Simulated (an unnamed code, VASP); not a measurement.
In2PN in VASP and in the unnamed code

POSCAR

```
In2PN
1.0
    3.8621736918      0.0000000000      0.0000000000
    0.0000000000      3.8621736918      0.0000000000
    0.0000000000      0.0000000000      5.4270904366
N In P
1 2 1
Direct
    0.0000000000      0.0000000000      0.0000000000
    0.0000000000      0.5000000000      0.7917517669
    0.5000000000      0.0000000000      0.2082482331
    0.5000000000      0.5000000000      0.5000000000
```

INCAR.step1

```
SYSTEM = In2PN
PREC = Accurate
ENCUT = 520
ISMEAR = -1
SIGMA = 0.02
LREAL = .False.
LASPH = .True.
NELM = 100
NBANDS = 26
GGA = PE
ALGO = Normal
EDIFF = 1E-4
LWAVE = .True.
LCHARG = .False.
```

Contents of INCAR.step2:

```
SYSTEM = In2PN
PREC = Accurate
ENCUT = 520
EDIFF = 1E-7
ISMEAR = -1
SIGMA = 0.02
LREAL = .False.
LASPH = .True.
NELM = 100
ALGO = Normal
ISIF = 2
LWAVE = .False.
LCHARG = .False.
METAGGA = R2SCAN
LMIXTAU = .True.
NBANDS = 26
ISTART = 1
```

KPOINTS

```
Automatic mesh
0
Gamma
  4 4 4
  0 0 0
```

Input for the unnamed code:

```yaml
crystal:
  lattice:
    - [3.8621736918, 0.0, 0.0]
    - [0.0, 3.8621736918, 0.0]
    - [0.0, 0.0, 5.4270904366]
  atoms:
    - { symbol: "N", position: [0.0, 0.0, 0.0] }
    - { symbol: In, position: [0.0, 0.5, 0.7917517669] }
    - { symbol: P, position: [0.5, 0.5, 0.5] }
    - { symbol: In, position: [0.5, 0.0, 0.2082482331] }
kpoints:
  mp_grid: { grid: [4, 4, 4] }
hamiltonian:
  xc: r2scan
scf:
  occupations: { method: fermi_dirac, width: 0.02 }
  n_extra_bands: 5
output:
  forces: true
  stress: true
  eigenvalues: true
```

The cell was built by a generator and needn't be a form met in nature.

Alike in both runs: task single point; functional r2SCAN; k mesh 4 × 4 × 4; occupations fermi-dirac, width 0.02 eV; no spin polarisation.

|  | VASP | unnamed code |
| --- | --- | --- |
| version | VASP 6.6.1 | unnamed code |
| potentials or method | VASP PAW PBE potentials, release 64 (N, In_d, P) | plane waves, PAW |
| plane-wave cutoff (eV) | 520 | 500 |
| valence electrons in the cell | 36 | 36 |

```csv
,VASP,unnamed code,unnamed code less VASP
pressure (GPa),0.1,0.1,-0.07
largest component of the traceless stress (GPa),0.22,0.17,-0.055
rms of the force components (eV/Å),0.007,0.014,+0.0069
```

With one functional, cell and mesh, what is left measures potentials, basis and numerics.

Caveats: the k mesh is coarse (spacing up to 0.41 Å⁻¹), so the values aren't converged; the PAW data sets were made with another functional, which shifts forces and pressure a little (VASP).

Time and hardware:

- unnamed code: 4.6 s of wall time on 4 threads of an Arm Neoverse N1, started by `dft run input.yaml --threads 4 --pin off --max-ram 3686MiB --backend cpu --events-out ev --progress --plain --runs-dir out`.

Each run was timed once on a host shared with other jobs, which can slow it. A run may also have computed things that aren't shown. The unnamed code was a development build.
